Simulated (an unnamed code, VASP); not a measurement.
**Two plane-wave programs on MgCdO**

The input INCAR:

```
PREC = Accurate
ENCUT = 520
EDIFF = 1E-6
ISMEAR = 0
SIGMA = 0.1
LREAL = F
LASPH = T
NELM = 60
ALGO = Normal
ISIF = 2
LWAVE = F
LCHARG = F
GGA = PE
NBANDS = 29
```

File KPOINTS:

```
Automatic mesh
0
Gamma
  6 4 4
```

File POSCAR:

```
MgCdO
1.0
    2.8854681602      0.0000000000      0.0000000000
    0.1008834590      4.9771957980      0.0000000000
    1.4338184333      0.0985033530      6.2548805689
Mg Cd O
2 2 2
Direct
    0.1411655529      0.9067509790      0.3435880276
    0.0387009676      0.4074524249      0.4982974929
    0.7822933121      0.4013779754      0.0003254138
    0.3736648022      0.9043337239      0.8362314784
    0.6286135577      0.1915825982      0.3466481574
    0.5355618077      0.6885022985      0.4749094298
```

Input for the unnamed code:

```yaml
crystal:
  lattice:
    - [2.8854681602, 0.0, 0.0]
    - [0.100883459, 4.977195798, 0.0]
    - [1.4338184333, 0.098503353, 6.2548805689]
  atoms:
    - { symbol: Mg, position: [0.1411655529, 0.906750979, 0.3435880276] }
    - { symbol: Mg, position: [0.0387009676, 0.4074524249, 0.4982974929] }
    - { symbol: Cd, position: [0.7822933121, 0.4013779754, 0.0003254138] }
    - { symbol: Cd, position: [0.3736648022, 0.9043337239, 0.8362314784] }
    - { symbol: O, position: [0.6286135577, 0.1915825982, 0.3466481574] }
    - { symbol: O, position: [0.5355618077, 0.6885022985, 0.4749094298] }
basis:
  ecutwfc: 420
kpoints:
  mp_grid: { grid: [6, 4, 4] }
hamiltonian:
  xc: pbe
scf:
  occupations: { method: gaussian, width: 0.1 }
  lower_state_search: "off"
output:
  forces: true
  stress: true
  eigenvalues: true
```

Change from the starting cell: the structure that the rattled cell fell into.

Alike in both runs: task single point; functional PBE; k mesh 6 × 4 × 4; occupations gaussian, width 0.1 eV; no spin polarisation.

```csv
,VASP,unnamed code
version,VASP 6.6.1,unnamed code
potentials or method,"VASP PAW PBE potentials, release 64 (Mg, Cd, O)","scalar-relativistic, plane waves, PAW"
plane-wave cutoff (eV),520,420
valence electrons in the cell,40,72
```

The unnamed code gave:

- gap on the k mesh at the Fermi level (eV): none
- pressure (GPa): 5.5
- largest component of the traceless stress (GPa): 6.45
- rms of the force components (eV/Å): 0.438

Problem. Estimate VASP's values.

Solution. gap on the k mesh at the Fermi level (eV): none; pressure (GPa): 5.5; largest component of the traceless stress (GPa): 6.42; rms of the force components (eV/Å): 0.443.

Atom by atom the forces differ by 0.014 eV/Å (rms over components). A gap of «none» marks a metal or a gap that the smearing closes. The two sets of potentials don't hold the same shells in valence.

Caveats: the k mesh is coarse (spacing up to 0.37 Å⁻¹), so the values aren't converged; forces of over 1 eV/Å show positions far from the minimum, so gaps and moduli don't describe the material at rest.

Run times:

|  | unnamed code | VASP |
| --- | --- | --- |
| wall time | 8.2 s | not given |
| run on | 1 thread | 1 core |
| processor | Intel Xeon 6975P-C (Granite Rapids) | Intel Xeon 6975P-C (Granite Rapids) |
| launch command | `dft run input.yaml --threads 1 --pin off --max-ram 2560MiB --backend cpu --events-out ev --progress --plain --runs-dir out` | `mpirun -np 1 vasp_std > vasp.out` |

Each run was timed once on a host shared with other jobs, which can slow it. A run may also have computed things that aren't shown. The unnamed code was a development build. These times show the scale of the cost.
